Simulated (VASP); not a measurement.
# LaSi3Ir: structure and properties in VASP, part 2 of 6

How well does r2SCAN reproduce what experiment finds for LaSi3Ir? The cell is relaxed first, and properties follow on it. The start is a cell from a database of measured crystal structures.

VASP 6.6.1; r2SCAN; plane waves and PAW (La, Si, Ir).

Still holding for the runs below: The k-mesh is coarse for a metal.

So far. Step 2 (Relaxing cell and atoms (r2SCAN)): It ends with a largest force of 0.009 eV/Å and a pressure of -0.01 GPa. The volume lies +0.8 % from that of the database's start.

### 3. Single point with fields (r2SCAN)

A single point on the relaxed cell gives a clean self-consistent state, with density, ELF and potential written out.

INCAR

```
SYSTEM = LaSi3Ir
PREC = Accurate
ENCUT = 400
EDIFF = 1E-06
NELM = 100
ISMEAR = 0
SIGMA = 0.05
LREAL = .FALSE.
ALGO = Normal
METAGGA = R2SCAN
LASPH = .TRUE.
NBANDS = 22
LORBIT = 11
LWAVE = .FALSE.
LCHARG = .TRUE.
ISIF = 2
LELF = .TRUE.
LVHAR = .TRUE.
```

POSCAR

```
LaSi3Ir
1.0
   -2.1422144909      2.1422144909      4.9392675698
    2.1422144909     -2.1422144909      4.9392675698
    2.1422144909      2.1422144909     -4.9392675698
La Si Ir
1 3 1
Direct
    0.9987465008      0.9987465008      0.0000000000
    0.7620449503      0.2620449503      0.5000000000
    0.2620449503      0.7620449503      0.5000000000
    0.4128039987      0.4128039987      0.0000000000
    0.6538596000      0.6538596000      0.0000000000
```

KPOINTS

```
Automatic mesh
0
Gamma
6 6 6
0 0 0
```

The projector-augmented-wave data sets are La, Si and Ir (PBE family, release 64).

Launch:

```
$ mpirun -np 4 vasp_std
```

What it wrote:

```text
[banner, memory and clock lines left out]
running    4 mpi-ranks, on    1 nodes
 distrk:  each k-point on    4 cores,    1 groups
 distr:  one band on    1 cores,    4 groups

 POSCAR found type information on POSCAR LaSiIr
 POSCAR found :  3 types and       5 ions
 [... a notice as in an earlier step ...]

 LDA part: xc-table for (None), standard interpolation
|                                                                             |
|           W    W    AA    RRRRR   N    N  II  N    N   GGGG   !!!           |
|           W    W   A  A   R    R  NN   N  II  NN   N  G    G  !!!           |
|           W    W  A    A  R    R  N N  N  II  N N  N  G       !!!           |
|           W WW W  AAAAAA  RRRRR   N  N N  II  N  N N  G  GGG   !            |
|           WW  WW  A    A  R   R   N   NN  II  N   NN  G    G                |
|           W    W  A    A  R    R  N    N  II  N    N   GGGG   !!!           |
|                                                                             |
|     The number of bands has been changed from the values supplied in        |
|     The orbitals not found in the WAVECAR file will be initialized with     |
|     random numbers, which is usually adequate. For correlated               |
|     calculations, however, you should redo the groundstate calculation.     |
|     I found NBANDS = 22. Now, NBANDS = 24.                                  |
|                                                                             |

 POSCAR, INCAR and KPOINTS ok, starting setup
 FFT: planning ... GRIDC
 FFT: planning ... GRID_SOFT
 FFT: planning ... GRID
 WAVECAR not read
 entering main loop
       N       E                     dE             d eps       ncg     rms          rms(c)
DAV:   1     0.137892040750E+03    0.13789E+03   -0.10574E+04  1464   0.139E+03
DAV:   2    -0.792215336381E+02   -0.21711E+03   -0.18978E+03  1656   0.276E+02
DAV:   3    -0.118376462537E+03   -0.39155E+02   -0.36196E+02  2232   0.113E+02
DAV:   4    -0.120484095498E+03   -0.21076E+01   -0.20813E+01  2560   0.302E+01
DAV:   5    -0.120556135878E+03   -0.72040E-01   -0.71637E-01  2160   0.513E+00    0.167E+01
DAV:   6    -0.113399324875E+03    0.71568E+01   -0.13344E+01  2416   0.284E+01    0.593E+00
DAV:   7    -0.112902616783E+03    0.49671E+00   -0.40590E+00  2336   0.187E+01    0.501E+00
DAV:   8    -0.112950804557E+03   -0.48188E-01   -0.66719E-01  2512   0.511E+00    0.169E+00
DAV:   9    -0.112925163130E+03    0.25641E-01   -0.26740E-01  2456   0.471E+00    0.800E-01
DAV:  10    -0.112926600671E+03   -0.14375E-02   -0.26586E-02  2288   0.126E+00    0.191E-01
DAV:  11    -0.112927195322E+03   -0.59465E-03   -0.62579E-03  2568   0.496E-01    0.130E-01
DAV:  12    -0.112926822776E+03    0.37255E-03   -0.78097E-04  2304   0.256E-01    0.771E-02
DAV:  13    -0.112926948744E+03   -0.12597E-03   -0.32437E-04  2136   0.144E-01    0.250E-02
DAV:  14    -0.112926940009E+03    0.87350E-05   -0.27187E-05  2544   0.495E-02    0.956E-03
DAV:  15    -0.112926940763E+03   -0.75400E-06   -0.57875E-06  2104   0.216E-02
   1 F= -.11292694E+03 E0= -.11292527E+03  d E =-.333399E-02
```

It took 81 s on 4 MPI ranks of Intel Xeon 6975P-C (Granite Rapids), shared host; peak memory 0.72 GiB; 4.3 min of CPU time.

From OUTCAR (step 3):

```text
  LATTYP: Found a body centered tetragonal cell.
 ALAT       =     4.2844289818
 C/A-ratio  =     2.3056830167

The static configuration has the point symmetry C_4v.

 Found     30 irreducible k-points:

   k-points           NKPTS =     30   k-points in BZ     NKDIM =     30   number of bands    NBANDS=     24

   ENCUT  =  400.0 eV  29.40 Ry    5.42 a.u.   9.45  9.45  9.45*2*pi/ulx,y,z

   NELECT =      32.0000    total number of electrons

 E-fermi :   9.5538

 k-point     1 :       0.0000    0.0000    0.0000
  band No.  band energies     occupation
    ...
     13       6.6149      2.00000
     14       7.7626      2.00000
     15       7.7626      2.00000
     16       9.5228      1.62031
     17       9.5228      1.62028
     18      10.8275      0.00000
     19      11.6428      0.00000
     20      11.9610      0.00000
     21      12.1193      0.00000
     22      12.1193      0.00000
    ...

 k-point     2 :       0.1667    0.0000    0.0000
  band No.  band energies     occupation
    ...
     13       6.6804      2.00000
     14       7.8063      2.00000
     15       7.9205      2.00000
     16       8.7728      2.00000
     17       9.0510      2.00000
     18      10.9148      0.00000
     19      11.7885      0.00000
     20      12.0411      0.00000
     21      12.1183      0.00000
     22      12.1776      0.00000
    ...

  Total       -0.0095065     -0.0095065     -0.0250825      0.0000000      0.0000000      0.0000000
  in kB       -0.1679905     -0.1679905     -0.4432340      0.0000000      0.0000000      0.0000000
  external PRESSURE =      -0.2597383 kB  Pullay stress =       0.0000000 kB

 POSITION                                       TOTAL-FORCE (eV/Angst)
 -----------------------------------------------------------------------------------
      0.00000      0.00000      9.86615        -0.000000     -0.000000     -0.010537
      0.00000      2.14221      2.58862        -0.000000      0.000000     -0.003231
      2.14221      0.00000      2.58862         0.000000     -0.000000     -0.003231
      0.00000      0.00000      4.07790         0.000000      0.000000      0.007989
      0.00000      0.00000      6.45918        -0.000000     -0.000000      0.009009
 -----------------------------------------------------------------------------------
    total drift:                               -0.000010     -0.000010     -0.003804

  FREE ENERGIE OF THE ION-ELECTRON SYSTEM (eV)
  ---------------------------------------------------
  free  energy   TOTEN  =      -112.9269407631 eV

  energy  without entropy=     -112.9236067736  energy(sigma->0) =     -112.92527377

[... 4 parts as in an earlier step ...]

[... 7 further parts left out ...]
```

This step gave:

```
SCF cycles              : 15
bands                   : 24
energy at zero smearing : -112.9253 eV
pressure                : -0.02597 GPa
```

Valence electrons inside each PAW sphere by angular momentum. Sphere charges, by row:

```csv
atom,s (e),p (e),d (e),f (e),tot (e)
La1,1.986,5.682,0.722,0.163,8.553
Si2,0.764,0.849,0,0,1.613
Si3,0.764,0.849,0,0,1.613
Si4,0.764,0.892,0,0,1.656
Ir5,0.725,0.795,7.223,0,8.743
```

ELF in the ac plane of the conventional cell at fractional y = 0.000, with atoms of La and Si and Ir within 0.2 Å of it. It is the smooth field of the valence electrons, not physical close to the nuclei.

Ten even steps from '_' (0.01) to '@' (0.85), each cell a mean:
```
++%%@@%%--__....__..++@@@@##
@@@@%%++::::==++--..--##@@@@
**++--::--**%%%%##==::::==**
::::::--++##%%%%%%**==::::::
======**##**====++**##++====
====++##%%**::..==##%%**====
..::==**%%%%++==##@@##++--..
____::++##%%%%##%%%%**--..__
____..--++**##******==::____
....----======--====----::..
==========::....::--========
######**==::____..--++######
**##%%##++--::..::==**%%####
..--##%%##**++++++**##%%++::
..==##@@%%%%%%%%%%%%@@%%**::
++##%%@@@@@@@@@@@@@@@@@@%%**
****####%%##++==**%%%%##****
======++**==....::++**++====
....::==++++==--==++++--::..
____..--++########**==::____
--::....--++******==::....::
@@%%++::..::----::....--##%%
@@@@@@**..____..____--%%@@@@
--##@@%%--________..++@@@@++
```
Columns run along a (4.3 Å), rows up along c (9.9 Å), edges of the conventional cell, whose origin can differ from the input's. Atoms in or near the plane, at fractional coordinates: La at (0.00, 0.00), Si at (0.50, 0.76), Si at (0.50, 0.26), Si at (0.00, 0.41), Ir at (0.00, 0.65).

Valence density in the ac plane of the conventional cell at fractional y = 0.000, with atoms of La and Si and Ir within 0.2 Å of it. It is the smooth field of the valence electrons, not physical close to the nuclei.

Ten even steps from '_' (-0.1 e/Å³) to '@' (2.4 e/Å³), each cell a mean:
```
--****--..__________::==**==
**++==::..__________..::++**
::::......................::
............................
............................
::::::::::..____..::::::::::
++++--::::::......::::--==++
@@##++--::::....::::::==**%%
@@##++::............::--**@@
**++--::....______....::==**
----::....__________....::--
::::....____________....::::
..::......__________....::::
__..........______........__
__........................__
............................
............................
____........______........__
______................______
________..............______
....______..........______..
==--::..______________..::--
****==::..__________..--****
__++**--..__________::++**::
```
Columns run along a (4.3 Å), rows up along c (9.9 Å), edges of the conventional cell, whose origin can differ from the input's. Atoms in or near the plane, at fractional coordinates: La at (0.00, 0.00), Si at (0.50, 0.76), Si at (0.50, 0.26), Si at (0.00, 0.41), Ir at (0.00, 0.65).

Electrostatic potential energy in the ac plane of the conventional cell at fractional y = 0.000, with atoms of La and Si and Ir within 0.2 Å of it. With pseudopotentials it is smooth inside the atoms' cores, unlike the true potential.

Ten even steps from '_' (-99 eV) to '@' (2 eV), each cell a mean:
```
____==##@@@@@@@@@@@@%%**::__
--==##%%@@@@@@@@@@@@@@%%**==
%%%%@@@@@@@@@@@@@@@@@@@@%%%%
@@@@@@@@@@%%%%##%%@@@@@@@@@@
@@@@@@@@%%**--::==##@@@@@@@@
@@@@@@@@%%==____..**%%@@@@@@
**##%%@@%%**--::==##@@%%##**
==++**%%@@%%%%##%%@@@@##**==
==++**%%@@@@@@@@@@@@@@##++==
++**%%@@@@@@@@@@@@@@@@%%##**
%%%%@@@@@@@@@@@@@@@@@@@@@@%%
%%@@@@@@@@@@@@@@@@@@@@@@@@@@
==**%%@@@@@@@@@@@@@@@@@@##++
__::**@@@@@@@@@@@@@@@@%%==__
__::**@@@@@@@@@@@@@@@@%%++..
++##%%@@@@@@%%##%%@@@@@@%%**
@@@@@@@@%%**--::==##@@@@@@@@
@@@@@@@@%%==____..**%%@@@@@@
@@@@@@@@%%**--::==##@@@@@@@@
@@@@@@@@@@%%%%##%%@@@@@@@@@@
@@@@@@@@@@@@@@@@@@@@@@@@@@@@
####%%@@@@@@@@@@@@@@@@@@%%##
..--**%%@@@@@@@@@@@@@@##==::
____--##@@@@@@@@@@@@%%**..__
```
Columns run along a (4.3 Å; values clipped at the 3rd and 97th percentile), rows up along c (9.9 Å), edges of the conventional cell, whose origin can differ from the input's. Atoms in or near the plane, at fractional coordinates: La at (0.00, 0.00), Si at (0.50, 0.76), Si at (0.50, 0.26), Si at (0.00, 0.41), Ir at (0.00, 0.65).

In this run the pressure is -0.03 GPa, small enough to go on.

### 4. Band structure (r2SCAN)

The mesh alone shows little of the dispersion and can miss band extrema, so KPOINTS_OPT adds a path through the symmetry points after the self-consistent cycle.

Edit INCAR of step 3 so:

```diff
@@ -11,8 +11,6 @@
 LASPH = .TRUE.
-NBANDS = 22
+NBANDS = 31
 LORBIT = 11
 LWAVE = .FALSE.
-LCHARG = .TRUE.
-ISIF = 2
-LELF = .TRUE.
-LVHAR = .TRUE.
+LCHARG = .FALSE.
+KPAR = 4
```

POSCAR is that of step 3.

KPOINTS is that of step 3.

KPOINTS_OPT

```
Line mode
16
Line-mode
Reciprocal
  0.00000000   0.00000000   0.00000000 GAMMA
  0.00000000   0.00000000   0.50000000 X

  0.00000000   0.00000000   0.50000000 X
 -0.09405260   0.09405260   0.50000000 Y

 -0.09405260   0.09405260   0.50000000 Y
 -0.29702630   0.29702630   0.29702630 S

 -0.29702630   0.29702630   0.29702630 S
  0.00000000   0.00000000   0.00000000 GAMMA

  0.00000000   0.00000000   0.00000000 GAMMA
  0.50000000   0.50000000  -0.50000000 Z

  0.50000000   0.50000000  -0.50000000 Z
  0.29702630   0.70297370  -0.29702630 S1

  0.29702630   0.70297370  -0.29702630 S1
  0.00000000   0.50000000   0.00000000 N

  0.00000000   0.50000000   0.00000000 N
  0.25000000   0.25000000   0.25000000 P

  0.25000000   0.25000000   0.25000000 P
  0.50000000   0.50000000  -0.09405260 Y1

  0.50000000   0.50000000  -0.09405260 Y1
  0.50000000   0.50000000  -0.50000000 Z

  0.00000000   0.00000000   0.50000000 X
  0.25000000   0.25000000   0.25000000 P
```

Launch:

```
$ mpirun -np 4 vasp_std
```

What it wrote:

```text
[banner, memory and clock lines left out]
running    4 mpi-ranks, on    1 nodes
 distrk:  each k-point on    1 cores,    4 groups
 distr:  one band on    1 cores,    1 groups

 POSCAR found type information on POSCAR LaSiIr
 POSCAR found :  3 types and       5 ions
 [... a notice as in an earlier step ...]

 LDA part: xc-table for (None), standard interpolation
 POSCAR, INCAR and KPOINTS ok, starting setup
 FFT: planning ... GRIDC
 FFT: planning ... GRID_SOFT
 FFT: planning ... GRID
 WAVECAR not read
 entering main loop
       N       E                     dE             d eps       ncg     rms          rms(c)
DAV:   1     0.119506585992E+03    0.11951E+03   -0.10072E+04  1996   0.107E+03
DAV:   2    -0.931579826012E+02   -0.21266E+03   -0.17655E+03  1946   0.232E+02
DAV:   3    -0.118647811642E+03   -0.25490E+02   -0.23554E+02  2314   0.848E+01
DAV:   4    -0.120512734905E+03   -0.18649E+01   -0.18484E+01  3237   0.226E+01
DAV:   5    -0.120557801439E+03   -0.45067E-01   -0.44997E-01  2603   0.310E+00    0.167E+01
DAV:   6    -0.113440458452E+03    0.71173E+01   -0.79276E+00  3162   0.220E+01    0.596E+00
DAV:   7    -0.112915662300E+03    0.52480E+00   -0.22276E+00  3016   0.132E+01    0.484E+00
DAV:   8    -0.112938167639E+03   -0.22505E-01   -0.34546E-01  3009   0.311E+00    0.157E+00
DAV:   9    -0.112926706738E+03    0.11461E-01   -0.11444E-01  3090   0.311E+00    0.726E-01
DAV:  10    -0.112926590121E+03    0.11662E-03   -0.17892E-02  3034   0.972E-01    0.151E-01
DAV:  11    -0.112926792950E+03   -0.20283E-03   -0.11822E-03  2892   0.215E-01    0.101E-01
DAV:  12    -0.112926857251E+03   -0.64301E-04   -0.51976E-04  3152   0.159E-01    0.309E-02
DAV:  13    -0.112926941516E+03   -0.84265E-04   -0.52340E-05  3019   0.373E-02    0.177E-02
DAV:  14    -0.112926940480E+03    0.10362E-05   -0.10178E-05  3417   0.267E-02    0.426E-03
DAV:  15    -0.112926940770E+03   -0.28957E-06   -0.23170E-06  1960   0.714E-03
   1 F= -.11292694E+03 E0= -.11292527E+03  d E =-.333431E-02
 Start KPOINTS_OPT (optional k-point list driver)
k-point batch [1-30\176]
       N       E                     dE             ncg
DAV:   1     0.818454243898E+04   -0.13008E+05     1939
DAV:   2     0.137419696413E+04   -0.68103E+04     1998
DAV:   3     0.578731231623E+03   -0.79547E+03     2329
DAV:   4     0.531676399895E+03   -0.47055E+02     3202
DAV:   5     0.530280012343E+03   -0.13964E+01     2695
DAV:   6     0.530205194386E+03   -0.74818E-01     3276
DAV:   7     0.530203847712E+03   -0.13467E-02     2603
DAV:   8     0.530203750235E+03   -0.97477E-04     3251
DAV:   9     0.530203744625E+03   -0.56103E-05     2001
DAV:  10     0.530203744379E+03   -0.24562E-06     1595
[...]
k-point batch [151-176\176]
       N       E                     dE             ncg
DAV:   1     0.103616692357E+05   -0.13553E+05     1699
DAV:   2     0.450555681861E+04   -0.58561E+04     1676
DAV:   3     0.381858545204E+04   -0.68697E+03     1945
DAV:   4     0.377398694656E+04   -0.44599E+02     2834
DAV:   5     0.377246419870E+04   -0.15227E+01     2288
DAV:   6     0.377239875831E+04   -0.65440E-01     2865
DAV:   7     0.377239722678E+04   -0.15315E-02     2249
DAV:   8     0.377239708732E+04   -0.13946E-03     2825
DAV:   9     0.377239708357E+04   -0.37523E-05     1716
DAV:  10     0.377239708322E+04   -0.35315E-06     1377
```

The job ended after 4.6 min (4 MPI ranks; peak memory 1.3 GiB; 15 min of CPU time).

Parts of OUTCAR (step 4):

```text
The static configuration has the point symmetry C_4v.

 Found     30 irreducible k-points:

   k-points           NKPTS =     30   k-points in BZ     NKDIM =     30   number of bands    NBANDS=     31

   NELECT =      32.0000    total number of electrons

 E-fermi :   9.5539

 k-point     1 :       0.0000    0.0000    0.0000
  band No.  band energies     occupation
    ...
     13       6.6150      2.00000
     14       7.7627      2.00000
     15       7.7627      2.00000
     16       9.5227      1.62137
     17       9.5227      1.62135
     18      10.8276      0.00000
     19      11.6427      0.00000
     20      11.9606      0.00000
     21      12.1187      0.00000
     22      12.1187      0.00000
    ...

 k-point     2 :       0.1667    0.0000    0.0000
  band No.  band energies     occupation
    ...
     13       6.6804      2.00000
     14       7.8064      2.00000
     15       7.9206      2.00000
     16       8.7729      2.00000
     17       9.0510      2.00000
     18      10.9148      0.00000
     19      11.7882      0.00000
     20      12.0406      0.00000
     21      12.1177      0.00000
     22      12.1769      0.00000
    ...

  Total       -0.0071649     -0.0071649     -0.0229890      0.0000000     -0.0000000      0.0000000
  in kB       -0.1266121     -0.1266121     -0.4062404      0.0000000     -0.0000000      0.0000000
  external PRESSURE =      -0.2198215 kB  Pullay stress =       0.0000000 kB

 POSITION                                       TOTAL-FORCE (eV/Angst)
 -----------------------------------------------------------------------------------
      0.00000      0.00000      9.86615        -0.000000     -0.000000     -0.011113
      0.00000      2.14221      2.58862         0.000000     -0.000000     -0.003057
      2.14221      0.00000      2.58862        -0.000000      0.000000     -0.003057
      0.00000      0.00000      4.07790        -0.000000     -0.000000      0.007879
      0.00000      0.00000      6.45918         0.000000      0.000000      0.009348
 -----------------------------------------------------------------------------------
    total drift:                               -0.000010     -0.000010     -0.003818

  FREE ENERGIE OF THE ION-ELECTRON SYSTEM (eV)
  ---------------------------------------------------
  free  energy   TOTEN  =      -112.9269407695 eV

  energy  without entropy=     -112.9236064596  energy(sigma->0) =     -112.92527361

[... 8 parts as in an earlier step ...]

[... 5 further parts left out ...]
```

Spin-orbit coupling is off here; with elements this heavy it splits and shifts levels by tenths of an eV or more.

This step gave:

| Item | Value |
| --- | --- |
| bands | 31 |
| pressure | -0.02198 GPa |

The electronic bands at the labelled points (eV, zero at the Fermi level; # counts the bands kept):

```csv
point,#8,#9,#10,#11,#12,#13,#14,#15
Γ,-2.94,-1.79,-1.79,-0.03,-0.03,1.27,2.09,2.41
0.47 of the way,-2.55,-2.24,-1.63,-1.19,0.27,1.93,2.41,2.50
X,-3.02,-3.02,-2.37,-2.05,2.06,2.28,2.57,2.73
0.47 of the way,-2.97,-2.89,-2.37,-1.97,1.98,2.29,2.55,2.72
Y,-2.90,-2.54,-2.31,-1.74,1.77,2.31,2.43,2.65
0.53 of the way,-3.06,-2.12,-1.22,-1.06,0.86,1.77,2.33,2.44
S,-2.81,-2.41,-1.51,-0.35,0.64,1.97,2.27,2.48
0.47 of the way,-2.41,-1.94,-1.69,-1.29,-1.02,1.87,2.51,2.54
Γ,-2.94,-1.79,-1.79,-0.03,-0.03,1.27,2.09,2.41
0.47 of the way,-2.30,-2.30,-1.68,0.62,0.62,0.93,1.99,2.30
Z,-2.75,-2.44,-0.38,0.74,0.74,1.63,1.72,2.15
0.53 of the way,-2.93,-2.11,-0.03,0.40,1.28,1.32,1.86,1.96
S1,-2.81,-2.41,-1.51,-0.35,0.64,1.97,2.27,2.48
0.47 of the way,-2.68,-2.60,-1.61,-0.57,0.24,1.94,2.21,2.53
N,-3.00,-2.37,-1.52,-0.70,-0.05,1.75,2.15,2.54
0.47 of the way,-3.10,-2.53,-1.86,-1.02,0.91,1.92,2.35,2.52
P,-3.13,-2.73,-2.73,-2.21,1.52,2.42,2.42,2.73
0.53 of the way,-3.00,-2.80,-2.48,-1.97,1.74,2.32,2.52,2.69
Y1,-2.90,-2.54,-2.31,-1.74,1.77,2.31,2.43,2.65
0.53 of the way,-3.17,-1.09,-0.28,0.17,0.25,0.68,2.09,2.37
Z,-2.75,-2.44,-0.38,0.74,0.74,1.63,1.72,2.15
jump to X,-3.02,-3.02,-2.37,-2.05,2.06,2.28,2.57,2.73
0.53 of the way,-3.09,-2.94,-2.50,-2.13,1.75,2.32,2.53,2.73
P,-3.13,-2.73,-2.73,-2.21,1.52,2.42,2.42,2.73
```

Of the projections kept (La, Si, Ir), the largest for each band there; the rest of the weight can lie on other orbitals:

```csv
point,#8,#9,#10,#11,#12,#13,#14,#15
Γ,Ir 0.82,Ir 0.76,Ir 0.76,Si 0.48,Si 0.48,Si 0.53,Ir 0.50,La 0.97
X,Ir 0.65,Ir 0.61,Ir 0.68,Ir 0.78,La 0.67,La 0.93,La 0.94,La 0.98
Y,Ir 0.80,Ir 0.64,Ir 0.84,Ir 0.64,La 0.67,La 0.87,La 0.92,La 0.91
S,Ir 0.55,Ir 0.45,Si 0.52,Ir 0.50,Ir 0.55,La 0.70,La 0.82,La 0.82
Γ,Ir 0.82,Ir 0.76,Ir 0.76,Si 0.48,Si 0.48,Si 0.53,Ir 0.50,La 0.97
Z,Ir 0.57,Ir 0.47,Si 0.50,La 0.69,La 0.69,La 0.68,La 0.70,La 1.00
```

There is no gap at this level.

(Part 2 of 6 ends here.)

[Lines on the potential files, build, host, timing and source positions are cut from VASP's logs without a mark.]

[Logs are printed without paths, hosts, clocks, repeated set-up lines and the standing remarks that a program may print on its own settings, such as how far it seeks lower states.]

[Hosts, paths, dates, database ids (printed as entryN), source tags and the programs' standing remarks are cut or masked in the printed files.]

[A measured line is paired with the nearest computed mode of its activity, which favours agreement.]

[In band tables of VASP the shares of atoms and orbitals are scaled to a sum of 1 inside the atoms' spheres.]
